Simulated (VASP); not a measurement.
VASP runs on CoSb₃ (space group Im-3) share one base input (PBE GGA, plane waves, VASP's PBE PAW potentials (set 64)) and change the settings named in each case.

### POSCAR
```
CoSb3
1
   -4.5265950000     4.5265950000     4.5265950000
    4.5265950000    -4.5265950000     4.5265950000
    4.5265950000     4.5265950000    -4.5265950000
Co Sb
4 12
Direct
  0.0000000000   0.0000000000   0.5000000000
  0.5000000000   0.5000000000   0.5000000000
  0.0000000000   0.5000000000   0.0000000000
  0.5000000000   0.0000000000   0.0000000000
  0.8412600000   0.1751100000   0.3338500000
  0.1587400000   0.8248900000   0.6661500000
  0.8412600000   0.5074100000   0.6661500000
  0.1587400000   0.4925900000   0.3338500000
  0.3338500000   0.8412600000   0.1751100000
  0.6661500000   0.1587400000   0.8248900000
  0.6661500000   0.8412600000   0.5074100000
  0.3338500000   0.1587400000   0.4925900000
  0.1751100000   0.3338500000   0.8412600000
  0.8248900000   0.6661500000   0.1587400000
  0.5074100000   0.6661500000   0.8412600000
  0.4925900000   0.3338500000   0.1587400000
```

File KPOINTS:
```
Automatic mesh
0
Gamma
4 4 4
0 0 0
```

INCAR:
```
ALGO=Normal
EDIFF=1E-6
ENCUT=300
GGA=PE
ISIF=2
ISMEAR=-1
LASPH=.TRUE.
LCHARG=.FALSE.
LMAXMIX=4
LREAL=Auto
LWAVE=.FALSE.
NELM=100
PREC=Accurate
SIGMA=0.1
SYSTEM=CoSb3
```

POTCAR, in this order: Co Sb (PBE.64 set). Program: vasp_std.

| change | E(σ→0) (eV/atom) | pressure (GPa) | largest force (eV/Å) | −TS (eV) |
|---|---|---|---|---|
| base run | -5.0492 | 1.76 | 0.110 | -0.0342 |
| ISMEAR = 0, SIGMA = 0.05 | -5.0497 | 1.73 | 0.112 | -0.0001 |
| ISMEAR = 0, SIGMA = 0.2 | -5.0497 | 1.74 | 0.109 | -0.0071 |
| SIGMA = 0.05 | -5.0497 | 1.74 | 0.110 | -0.0032 |
| SIGMA = 0.3 | -5.0263 | ? | ? | ? |
| ISMEAR = 1, SIGMA = 0.05 | -5.0497 | 1.73 | 0.112 | 0.0001 |
| ISMEAR = 1, SIGMA = 0.3 | -5.0499 | 1.71 | 0.112 | 0.0891 |
| ISMEAR = -5, SIGMA removed | -5.0497 | 1.73 | 0.112 | 0.0000 |
| KPOINTS 1×1×1 Γ-centred mesh | -4.7174 | 5.33 | 0.708 | -0.4420 |
| KPOINTS 2×2×2 Γ-centred mesh | -5.0365 | 2.23 | 0.216 | -0.0728 |
| KPOINTS 3×3×3 Γ-centred mesh | -5.0485 | 1.80 | 0.105 | -0.0402 |
| KPOINTS 5×5×5 Γ-centred mesh | -5.0488 | 1.78 | 0.108 | -0.0322 |
| KPOINTS 6×6×6 Γ-centred mesh | -5.0488 | 1.79 | 0.109 | -0.0316 |

Question: Fill in the missing entries.

Answer: 
- SIGMA = 0.3, pressure (GPa): 2.70
- SIGMA = 0.3, largest force (eV/Å): 0.146
- SIGMA = 0.3, −TS (eV): -1.9549

Energies of different potentials or functionals have different zeros.  Unless said otherwise, spin-orbit coupling is left out, though it shifts the bands of the heavy elements here. At 300 eV the pressure can carry a Pulay error.

Left out are runs that ran out of time, are held back, or changed the cell or the kind of run, fixed moments of cells without a moment, rows past the twelfth, gaps on odd meshes, pressures of charged cells and columns that move by less than the noise.

The structure comes from a computed database's CoSb3 entry; how it stands against other phases isn't given here. The cell was not relaxed at this level, forces remain on its atoms. The run is not spin-polarised, so no magnetic state was tried.
